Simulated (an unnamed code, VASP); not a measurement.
**Mg2SO: VASP beside the unnamed code**

The input POSCAR:

```
Mg2SO
1.0
    3.7987360245      0.0000000000      0.0000000000
   -1.8993680123      3.2898018995      0.0000000000
    0.0000000000      0.0000000000      6.2031274695
O S Mg
1 1 2
Direct
    0.6666666667      0.3333333333     -0.0067379001
    0.3333333333      0.6666666667      0.5027093203
    0.6666666667      0.3333333333      0.6692439478
    0.3333333333      0.6666666667      0.0847846321
```

Contents of INCAR.step1:

```
SYSTEM = Mg2SO
  PREC = Accurate
  ENCUT = 520
  ISMEAR = 0
  SIGMA = 0.01
  LREAL = .FALSE.
  LASPH = .TRUE.
  NELM = 60
  NBANDS = 16
  GGA = PE
  ALGO = Normal
  EDIFF = 1E-4
  LWAVE = .TRUE.
  LCHARG = .FALSE.
```

File INCAR.step2:

```
SYSTEM = Mg2SO
  PREC = Accurate
  ENCUT = 520
  EDIFF = 1E-7
  ISMEAR = 0
  SIGMA = 0.01
  LREAL = .FALSE.
  LASPH = .TRUE.
  NELM = 60
  ALGO = Normal
  ISIF = 2
  LWAVE = .FALSE.
  LCHARG = .FALSE.
  METAGGA = R2SCAN
  LMIXTAU = .TRUE.
  NBANDS = 16
  ISTART = 1
```

Contents of KPOINTS:

```
Automatic mesh
0
G
  12 12 4
  0 0 0
```

Input for the unnamed code:

```yaml
crystal:
  lattice:
    - [3.7987360245, 0.0, 0.0]
    - [-1.8993680123, 3.2898018995, 0.0]
    - [0.0, 0.0, 6.2031274695]
  atoms:
    - { symbol: O, position: [0.6666666667, 0.3333333333, -0.0067379001] }
    - { symbol: S, position: [0.3333333333, 0.6666666667, 0.5027093203] }
    - { symbol: Mg, position: [0.6666666667, 0.3333333333, 0.6692439478] }
    - { symbol: Mg, position: [0.3333333333, 0.6666666667, 0.0847846321] }
kpoints:
  mp_grid: { grid: [12, 12, 4] }
  band_path:
    path:
      - [0.0, 0.0, 0.0]
      - [0.5, 0.0, 0.0]
      - [0.3333333333, 0.3333333333, 0.0]
      - [0.0, 0.0, 0.5]
      - [0.5, 0.0, 0.5]
      - [0.3333333333, 0.3333333333, 0.5]
    npoints: 1
hamiltonian:
  xc: r2scan
scf:
  occupations: { method: fixed }
  n_extra_bands: 5
output:
  forces: true
  stress: true
  eigenvalues: true
  write_density: true
  write_potential: true
  elf: true
  volumetric_format: npy
```

Change from the starting cell: hydrostatic strain +4.7%.

Alike in both runs: task single point; functional r2SCAN; k mesh 12 × 12 × 4; no spin polarisation.

|  | VASP | unnamed code |
| --- | --- | --- |
| version | VASP 6.6.1 | unnamed code |
| potentials or method | VASP PAW PBE potentials, release 64 (O, S, Mg) | plane waves, PAW |
| plane-wave cutoff (eV) | 520 | 500 |
| occupations | gaussian, width 0.01 eV | fixed |
| valence electrons in the cell | 16 | 32 |

|  | VASP | unnamed code | unnamed code less VASP |
| --- | --- | --- | --- |
| gap on the k mesh at the Fermi level (eV) | 1.87 | 1.89 | +0.017 |
| pressure (GPa) | -8.5 | -8.2 | +0.36 |
| largest component of the traceless stress (GPa) | 0.73 | 0.75 | +0.021 |

The two sets of potentials don't hold the same shells in valence.

Caveats: the PAW data sets were made with another functional, which shifts forces and pressure a little (VASP). A k mesh can miss the band edges.

How long it took:

|  | VASP | unnamed code |
| --- | --- | --- |
| wall time | not given | 15 s |
| run on | 1 core | 4 threads |
| processor | Intel Xeon Platinum 8488C (Sapphire Rapids) | not recorded |
| launch command | `mpirun -np 1 vasp_std > vasp.out` | `dft run input.yaml --threads 4 --pin off --max-ram 3686MiB --backend cpu --events-out ev --progress --plain --runs-dir out` |

Each run was timed once on a host shared with other jobs, which can slow it. A time includes anything else that the run computed. The unnamed code was a development build.
